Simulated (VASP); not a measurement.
Input:

```
CELL_PARAMETERS angstrom
      3.54874     0.00000     0.00000
     -1.77437     3.07330     0.00000
      0.00000     0.00000     5.59707
ATOMIC_POSITIONS crystal
  Pt 0.04996 0.04128 0.00150
  S  0.64190 0.31422 0.79715
  S  0.30814 0.64450 0.20136
```

All values below come from PBE GGA, VASP's PBE PAW potentials (set 64) (plane waves; VASP). Settings: 300 eV cut-off, 6×6×3 Γ-centred mesh, Gaussian smearing of 0.010 eV, potentials Pt S.

At this cut-off the stress carries a Pulay error, which pulls relaxed volumes low.

Problem. Predict the energy per atom (σ→0), pressure, largest force.

Solution. 
energy per atom (σ→0): -4880 meV/atom
pressure: 14.27 GPa
largest force: 5.419 eV/Å

The structure comes from a computed database's PtS2 entry; how it stands against other phases isn't given here. The cell was not relaxed at this level, atoms are displaced from their ideal sites.
